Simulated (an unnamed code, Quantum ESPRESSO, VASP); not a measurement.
# Code comparison for Ta₂Si (I4/mcm, 6 atoms in the cell)

Self-consistent single point.

```
CELL_PARAMETERS angstrom
     -3.08777     3.08777     2.52364
      3.08777    -3.08777     2.52364
      3.08777     3.08777    -2.52364
ATOMIC_POSITIONS crystal
  Ta 0.66359 0.83641 0.50000
  Ta 0.33641 0.16359 0.50000
  Ta 0.83641 0.33641 0.17282
  Ta 0.16359 0.66359 0.82718
  Si 0.25000 0.25000 0.00000
  Si 0.75000 0.75000 0.00000
```

Shared settings, as the unnamed code writes them: kpoints.mp_grid.grid = 4 4 4; scf.occupations.method = gaussian; scf.occupations.width = 0.1 eV. Potentials and cutoffs stand in the table.

```json
[
 {"code": "unnamed code", "model": "LDA (PW92), PAW files made with PBE", "pressure (GPa)": "-7.28", "largest force (eV/Å)": "0.012", "cutoff": "420 eV"},
 {"code": "Quantum ESPRESSO", "model": "LDA (PW92), PseudoDojo standard norm-conserving (LDA) pseudopotentials", "pressure (GPa)": "-8.37", "largest force (eV/Å)": "0.026", "cutoff": "60 Ry"},
 {"code": "VASP", "model": "LDA (PZ), VASP's LDA PAW potentials (set 64)", "pressure (GPa)": "-7.09", "largest force (eV/Å)": "0.001", "cutoff": "300 eV"}
]
```

On the unnamed code's run: spin-orbit coupling is off. Spin polarisation is off.

The spread over the programs that give each value: pressure within 1.28 GPa; largest force within 0.025 eV/Å.

The unnamed code's pressure is given at a fixed set of plane waves, as the other plane-wave codes print theirs. The same LDA comes in different parametrisations, which differ slightly. In the pressure, Quantum ESPRESSO (by 1.09) lies more than 1 GPa from the median of the plane-wave programs.

On the base mesh (7 7 7) the same programs gave: Quantum ESPRESSO pressure -8.65 GPa; the unnamed code pressure -7.56 GPa; VASP pressure -7.35 GPa. The forces in the table are not converged with the k-mesh: on 7 7 7 the largest force is 0.067 eV/Å in the unnamed code and 0.074 eV/Å in VASP, so the small values on 4 4 4 don't show that the atoms are at rest.

VASP's run is marked for a possible Pulay error in its stress at this cutoff; no cutoff test was made.

The starting cell comes from a database of computed structures (which also holds hypothetical and non-ambient phases and stackings), without a prior relaxation at this level.

Left out of this page: GPAW, Elk, FLEUR and SIESTA (not drawn, or without a comparable value).

Keys are those of the unnamed code.
